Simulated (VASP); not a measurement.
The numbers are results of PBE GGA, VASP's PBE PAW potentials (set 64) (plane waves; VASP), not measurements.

A VASP calculation is set up with these files.

### INCAR
```
ISPIN  =  2
GGA  =  PE   # PBE
PREC  =  Accurate
MAGMOM  =  4*3.0 2*0.0
IBRION  =  2
LREAL  =  .FALSE.   # projection in real space or not
LORBIT  =  11   # lm-projected
ISMEAR  =  -1
ISIF  =  3
SYSTEM  =  ZnCo2
LASPH  =  .TRUE.
LMAXMIX  =  4   # l cut-off of mixed one-centre charges
EDIFFG  =  -0.01   # ionic stop
ENCUT  =  300
EDIFF  =  1E-6
ALGO  =  Normal   # blocked Davidson
LCHARG  =  .FALSE.
LWAVE  =  .FALSE.
NSW  =  50
NELM  =  100
SIGMA  =  0.1   # width (eV)
```

### KPOINTS
```
K-points
0
G
5 5 5
0 0 0
```

**POSCAR**
```
ZnCo2
1
    0.0000000000     3.1497820000     3.1497820000
    3.1497820000     0.0000000000     3.1497820000
    3.1497820000     3.1497820000     0.0000000000
Co Zn
4 2
Direct
  0.1250000000   0.1250000000   0.1250000000
  0.6250000000   0.1250000000   0.1250000000
  0.1250000000   0.6250000000   0.1250000000
  0.1250000000   0.1250000000   0.6250000000
  0.7500000000   0.7500000000   0.7500000000
  0.5000000000   0.5000000000   0.5000000000
```

POTCAR, in this order: Co Zn (PBE.64 set). Program: vasp_std.

The resulting files:

File OSZICAR:
```
       N       E                     dE             d eps       ncg     rms          rms(c)
DAV:   1     0.346548970941E+03    0.34655E+03   -0.18357E+04  1680   0.147E+03
DAV:   2    -0.157046709350E+01   -0.34812E+03   -0.32561E+03  1680   0.328E+02
DAV:   3    -0.298696912740E+02   -0.28299E+02   -0.27466E+02  1758   0.116E+02
DAV:   4    -0.303113924215E+02   -0.44170E+00   -0.44121E+00  1832   0.161E+01
DAV:   5    -0.303243957877E+02   -0.13003E-01   -0.13003E-01  2432   0.205E+00    0.271E+01
DAV:   6    -0.301863638071E+02    0.13803E+00   -0.20528E+01  1868   0.578E+01    0.116E+01
DAV:   7    -0.287692992643E+02    0.14171E+01   -0.70103E+00  1906   0.691E+01    0.976E+00
DAV:   8    -0.285659138131E+02    0.20339E+00   -0.10994E+00  1892   0.127E+01    0.364E+00
DAV:   9    -0.285219966195E+02    0.43917E-01   -0.12689E-01  1902   0.322E+00    0.119E+00
DAV:  10    -0.285204565801E+02    0.15400E-02   -0.72737E-03  1862   0.676E-01    0.438E-01
DAV:  11    -0.285198720577E+02    0.58452E-03   -0.93345E-04  2110   0.341E-01    0.121E-01
DAV:  12    -0.285198711993E+02    0.85843E-06   -0.64640E-04  1982   0.175E-01    0.481E-02
DAV:  13    -0.285198543069E+02    0.16892E-04   -0.47875E-05  1840   0.623E-02    0.196E-02
DAV:  14    -0.285198533135E+02    0.99345E-06   -0.35190E-05  2104   0.306E-02    0.119E-02
DAV:  15    -0.285198517284E+02    0.15851E-05   -0.23027E-06  1192   0.188E-02    0.591E-03
DAV:  16    -0.285198509343E+02    0.79409E-06   -0.32445E-07   886   0.553E-03
   1 F= -.28519851E+02 E0= -.28400895E+02  d E =-.285199E+02  mag=     4.8923
       N       E                     dE             d eps       ncg     rms          rms(c)
DAV:   1    -0.125781498360E+03   -0.97262E+02   -0.12682E+03  1680   0.442E+02    0.813E+01
DAV:   2    -0.103348218987E+03    0.22433E+02   -0.10526E+03  1890   0.169E+02    0.564E+01
DAV:   3    -0.343652316816E+02    0.68983E+02   -0.32780E+02  1910   0.134E+02    0.307E+01
DAV:   4    -0.293690223118E+02    0.49962E+01   -0.14917E+01  1724   0.289E+01    0.195E+01
DAV:   5    -0.275430756662E+02    0.18259E+01   -0.16403E+00  1694   0.941E+00    0.777E+00
DAV:   6    -0.273837070260E+02    0.15937E+00   -0.39805E-01  1976   0.587E+00    0.588E+00
DAV:   7    -0.273553003596E+02    0.28407E-01   -0.30273E-02  1742   0.120E+00    0.573E+00
DAV:   8    -0.270378967749E+02    0.31740E+00   -0.32358E-01  1882   0.477E+00    0.269E+00
DAV:   9    -0.269971316475E+02    0.40765E-01   -0.20918E-01  1930   0.335E+00    0.187E+00
DAV:  10    -0.270140990562E+02   -0.16967E-01   -0.18494E-02  1716   0.907E-01    0.191E+00
DAV:  11    -0.270093358362E+02    0.47632E-02   -0.16153E-01  1958   0.250E+00    0.845E-01
DAV:  12    -0.270025685376E+02    0.67673E-02   -0.26277E-01  2146   0.230E+00    0.730E-01
DAV:  13    -0.270176416424E+02   -0.15073E-01   -0.11878E-02  1720   0.818E-01    0.596E-01
DAV:  14    -0.270162670026E+02    0.13746E-02   -0.14331E-02  1906   0.777E-01    0.272E-01
DAV:  15    -0.270165851375E+02   -0.31813E-03   -0.76738E-04  1722   0.160E-01    0.307E-01
DAV:  16    -0.270164880495E+02    0.97088E-04   -0.29656E-04  1790   0.124E-01    0.237E-01
DAV:  17    -0.270171549627E+02   -0.66691E-03   -0.28313E-03  2070   0.268E-01    0.335E-01
DAV:  18    -0.270169389692E+02    0.21599E-03   -0.17359E-03  1912   0.239E-01    0.171E-01
DAV:  19    -0.270170651752E+02   -0.12621E-03   -0.19847E-04  1884   0.625E-02    0.155E-01
DAV:  20    -0.270171981126E+02   -0.13294E-03   -0.62487E-04  1976   0.113E-01    0.140E-01
DAV:  21    -0.270172661382E+02   -0.68026E-04   -0.24643E-03  2022   0.241E-01    0.920E-02
DAV:  22    -0.270173268939E+02   -0.60756E-04   -0.28703E-03  2068   0.253E-01    0.486E-02
DAV:  23    -0.270174684319E+02   -0.14154E-03   -0.11057E-03  2182   0.146E-01    0.334E-02
DAV:  24    -0.270174808458E+02   -0.12414E-04   -0.13234E-03  1964   0.165E-01    0.280E-02
DAV:  25    -0.270176026783E+02   -0.12183E-03   -0.52644E-05  1692   0.486E-02    0.674E-03
DAV:  26    -0.270176062734E+02   -0.35951E-05   -0.23074E-05  1172   0.220E-02    0.634E-03
DAV:  27    -0.270176078443E+02   -0.15709E-05   -0.11128E-05  1400   0.160E-02    0.326E-03
DAV:  28    -0.270176088892E+02   -0.10449E-05   -0.40699E-06   862   0.126E-02    0.148E-03
DAV:  29    -0.270176089626E+02   -0.73394E-07   -0.40745E-07   846   0.416E-03
   2 F= -.27017609E+02 E0= -.26804983E+02  d E =0.150224E+01  mag=     0.0005
       N       E                     dE             d eps       ncg     rms          rms(c)
DAV:   1    -0.702148415644E+02   -0.43197E+02   -0.42873E+02  1736   0.194E+02    0.514E+01
DAV:   2    -0.418917966767E+02    0.28323E+02   -0.24065E+02  1748   0.183E+02    0.247E+01
DAV:   3    -0.318023069514E+02    0.10089E+02   -0.59373E+01  1876   0.119E+02    0.169E+01
DAV:   4    -0.298296103704E+02    0.19727E+01   -0.13536E+01  1916   0.439E+01    0.763E+00
DAV:   5    -0.294310162439E+02    0.39859E+00   -0.57572E-01  1784   0.766E+00    0.442E+00
DAV:   6    -0.292411074020E+02    0.18991E+00   -0.10753E-01  2544   0.439E+00    0.698E-01
DAV:   7    -0.292451336290E+02   -0.40262E-02   -0.49010E-02  1704   0.168E+00    0.522E-01
DAV:   8    -0.292451084015E+02    0.25227E-04   -0.97784E-04  2210   0.307E-01    0.251E-01
DAV:   9    -0.292451834016E+02   -0.75000E-04   -0.13153E-04  2264   0.971E-02    0.623E-02
DAV:  10    -0.292451335825E+02    0.49819E-04   -0.13347E-04  1946   0.991E-02    0.274E-02
DAV:  11    -0.292451348166E+02   -0.12342E-05   -0.48715E-05  1864   0.110E-01    0.241E-02
DAV:  12    -0.292451364587E+02   -0.16421E-05   -0.50357E-06  1704   0.206E-02    0.154E-02
DAV:  13    -0.292451345160E+02    0.19427E-05   -0.39202E-06  1196   0.289E-02    0.131E-03
DAV:  14    -0.292451343720E+02    0.14401E-06   -0.31679E-07   864   0.686E-03
   3 F= -.29245134E+02 E0= -.29090849E+02  d E =-.725283E+00  mag=    -0.0000
       N       E                     dE             d eps       ncg     rms          rms(c)
DAV:   1    -0.292845104627E+02   -0.39376E-01   -0.40696E-01  1716   0.723E+00    0.148E+00
DAV:   2    -0.292678371618E+02    0.16673E-01   -0.20223E-01  1836   0.531E+00    0.940E-01
DAV:   3    -0.292507306991E+02    0.17106E-01   -0.58752E-02  1868   0.359E+00    0.464E-01
DAV:   4    -0.292490138573E+02    0.17168E-02   -0.38272E-03  1864   0.806E-01    0.173E-01
DAV:   5    -0.292485012044E+02    0.51265E-03   -0.35063E-04  2228   0.151E-01    0.247E-02
DAV:   6    -0.292484877716E+02    0.13433E-04   -0.55486E-05  1796   0.819E-02    0.867E-03
DAV:   7    -0.292484853142E+02    0.24573E-05   -0.90763E-06  1716   0.216E-02    0.584E-03
DAV:   8    -0.292484849094E+02    0.40488E-06   -0.38142E-07   864   0.814E-03
   4 F= -.29248485E+02 E0= -.29095617E+02  d E =-.728634E+00  mag=    -0.0010
       N       E                     dE             d eps       ncg     rms          rms(c)
DAV:   1    -0.292542290839E+02   -0.57438E-02   -0.62203E-02  1716   0.284E+00    0.577E-01
DAV:   2    -0.292516879547E+02    0.25411E-02   -0.30730E-02  1836   0.207E+00    0.366E-01
DAV:   3    -0.292490798187E+02    0.26081E-02   -0.91648E-03  1868   0.139E+00    0.180E-01
DAV:   4    -0.292488222260E+02    0.25759E-03   -0.56927E-04  1868   0.311E-01    0.678E-02
DAV:   5    -0.292487474517E+02    0.74774E-04   -0.57793E-05  2216   0.606E-02    0.200E-02
DAV:   6    -0.292487517815E+02   -0.43298E-05   -0.12085E-05  1670   0.274E-02    0.284E-02
DAV:   7    -0.292487396925E+02    0.12089E-04   -0.30868E-05  1720   0.409E-02    0.826E-03
DAV:   8    -0.292487396656E+02    0.26867E-07   -0.28372E-06  1140   0.126E-02
   5 F= -.29248740E+02 E0= -.29096423E+02  d E =-.728889E+00  mag=     0.0001
```

File OUTCAR:
```
------------------------ aborting loop because EDIFF is reached ----------------------------------------
  FORCE on cell =-STRESS in cart. coord.  units (eV):
  Direction    XX          YY          ZZ          XY          YZ          ZX
  --------------------------------------------------------------------------------------
  Total        0.0262657      0.0262657      0.0262657      0.0000000      0.0000000      0.0000000
  in kB        0.5955019      0.5955019      0.5955019      0.0000000      0.0000000      0.0000000
  external PRESSURE =       0.5955019 kB  Pullay stress =       0.0000000 kB
  volume of cell :       70.67
      direct lattice vectors                 reciprocal lattice vectors
    -0.000000000  3.281424076  3.281424076    -0.152372869  0.152372869  0.152372869
     3.281424076 -0.000000000  3.281424076     0.152372869 -0.152372869  0.152372869
     3.281424076  3.281424076  0.000000000     0.152372869  0.152372869 -0.152372869
 POSITION                                       TOTAL-FORCE (eV/Angst)
 -----------------------------------------------------------------------------------
      0.82036      0.82036      0.82036        -0.000000     -0.000000      0.000000
      0.82036      2.46107      2.46107        -0.000000     -0.000000      0.000000
      2.46107      0.82036      2.46107        -0.000000     -0.000000      0.000000
      2.46107      2.46107      0.82036        -0.000000     -0.000000      0.000000
      4.92214      4.92214      4.92214         0.000000      0.000000     -0.000000
      3.28142      3.28142      3.28142        -0.000000      0.000000      0.000000
 -----------------------------------------------------------------------------------
    total drift:                                0.000000      0.000000      0.000000
  FREE ENERGIE OF THE ION-ELECTRON SYSTEM (eV)
  ---------------------------------------------------
  free  energy   TOTEN  =       -29.2487396656 eV

  energy  without entropy=      -28.9441063727  energy(sigma->0) =      -29.09642302

 total charge

# of ion       s       p       d       tot
------------------------------------------
    1        0.509   0.502   7.389   8.400
    2        0.509   0.502   7.389   8.400
    3        0.509   0.502   7.389   8.400
    4        0.509   0.502   7.389   8.400
    5        0.526   0.481   9.750  10.757
    6        0.526   0.481   9.750  10.757
--------------------------------------------------
tot          3.087   2.970  49.056  55.114

 magnetization (x)

# of ion       s       p       d       tot
------------------------------------------
    1        0.000   0.000   0.000   0.000
    2        0.000   0.000   0.000   0.000
    3        0.000   0.000   0.000   0.000
    4        0.000   0.000   0.000   0.000
    5       -0.000  -0.000  -0.000  -0.000
    6       -0.000  -0.000  -0.000  -0.000
--------------------------------------------------
tot          0.000   0.000   0.000   0.000

 reached required accuracy - stopping structural energy minimisation
```
(Selected blocks of OUTCAR.)

File CONTCAR:
```
ZnCo2
   1.00000000000000
    -0.0000000000000000    3.2814240764703624    3.2814240764703624
     3.2814240764703624   -0.0000000000000000    3.2814240764703624
     3.2814240764703624    3.2814240764703624    0.0000000000000000
  Co              Zn
     4     2
Direct
     0.1250000000000000    0.1250000000000000    0.1250000000000000
     0.6250000000000000    0.1250000000000000    0.1250000000000000
     0.1250000000000000    0.6250000000000000    0.1250000000000000
     0.1250000000000000    0.1250000000000000    0.6250000000000000
     0.7500000000000000    0.7500000000000000    0.7500000000000000
     0.5000000000000000    0.5000000000000000    0.5000000000000000
```

File OUTCAR:
```
 val. band max:        7.4517801190   @ k =  -0.4000   0.4000   0.2000

 cond. band min:       7.5164589794   @ k =  -0.4000   0.4000   0.0000


 Fermi energy:         7.4980581689

 spin component 1

 k-point     1 :       0.0000    0.0000    0.0000
  band No.  band energies     occupation
      1      -2.0425      1.00000
      2       0.3477      1.00000
      3       0.3477      1.00000
      4       0.3477      1.00000
      5       0.3663      1.00000
      6       0.3663      1.00000
      7       0.6911      1.00000
      8       0.6911      1.00000
      9       0.6911      1.00000
     10       0.8297      1.00000
     11       0.8297      1.00000
     12       2.2381      1.00000
     13       3.7932      1.00000
     14       3.7932      1.00000
     15       3.7932      1.00000
     16       4.3999      1.00000
     17       4.3999      1.00000
     18       4.3999      1.00000
     19       4.8940      1.00000
     20       4.8940      1.00000
     21       7.2459      0.92562
     22       7.2459      0.92562
     23       7.2459      0.92562
     24       7.2832      0.89550
     25       7.2832      0.89549
     26       7.2832      0.89549
     27       7.4436      0.63288
     28       7.4436      0.63288
     29       8.1175      0.00204
     30       8.5771      0.00002
     31       8.5771      0.00002
     32       8.5771      0.00002
     33       8.7519      0.00000
     34       8.7519      0.00000
     35       8.7519      0.00000
     36      12.2277      0.00000
     37      12.6242      0.00000
     38      12.6242      0.00000
     39      12.6242      0.00000
     40      12.8506      0.00000
     41      13.3982      0.00000
     42      13.3982      0.00000

 k-point     2 :       0.2000    0.0000    0.0000
  band No.  band energies     occupation
      1      -1.6018      1.00000
      2       0.2827      1.00000
      3       0.2827      1.00000
      4       0.3714      1.00000
...
```

At this cut-off the stress carries a Pulay error, which pulls relaxed volumes low. Energy and stress use the plane-wave basis of the starting cell.

The structure was generated: ZnCo2 was put into an ordered model structure, which need not be its known phase. This run relaxes it. The first ionic step has a moment of 4.89 μB per cell, which is lost in the second, a trial step to a much too large cell, and doesn't come back. The relaxed cell and its energy are thus those of a non-magnetic state, and a magnetic one may lie lower. Symmetry was kept, so distortions that lower it aren't found. The k-mesh is coarse (spacing up to 0.33 per Å, 2π included), so the numbers may not be converged in it. The run is one of a series of settings (EDIFFG = -0.01, IBRION = 2, ISIF = 3, NSW = 50 against the base run), some of them coarse on purpose.
